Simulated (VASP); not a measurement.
Data:

```yaml
crystal:
  lattice:
    - [0.00000, 2.20055, 2.20055]
    - [2.20055, 0.00000, 2.20055]
    - [2.20055, 2.20055, 0.00000]
  atoms:
    - { symbol: Al, position: [0.00000, 0.00000, 0.00000] }
    - { symbol: N, position: [0.25000, 0.25000, 0.25000] }
```

The numbers are results of PBE GGA, VASP's PBE PAW potentials (set 64) (plane waves; VASP 6.6.1), not measurements. Settings: 600 eV cut-off, 10×10×10 Γ-centred mesh, Gaussian smearing of 0.050 eV, potentials Al N.

Stress in GPa, positive for a compressed cell; the cube axes lie along x, y and z, and the ions stay on their sites.

```json
[
 {"strain": "none", "σxx": "-0.12", "σyy": "-0.12", "σzz": "-0.12"},
 {"strain": "εyy = +2.0 %", "σxx": "-2.89", "σyy": "-5.73", "σzz": "-2.89"},
 {"strain": "εxx = -1.5 %, εyy = -1.5 %", "σxx": "6.78", "σyy": "6.78", "σzz": "4.71"}
]
```

Task: Fit C11 and C12 to these rows, and predict the stress for εxx = +1.5 %.

Result: Least squares on Δσ_i = −C11 ε_i − C12 (ε_j + ε_k) over all components shown gives C11 = 294 GPa and C12 = 154 GPa, and so σxx, σyy, σzz = -4.53, -2.42, -2.42 GPa. The run gave -4.34, -2.24, -2.24 GPa; the difference holds the non-linear terms and numerical noise.

Left out are shears, moved atoms, failed runs and, from the fit, strains over 2.5 %.

The compound is AlN in the zinc blende structure, a metastable form; wurtzite is the usual one.
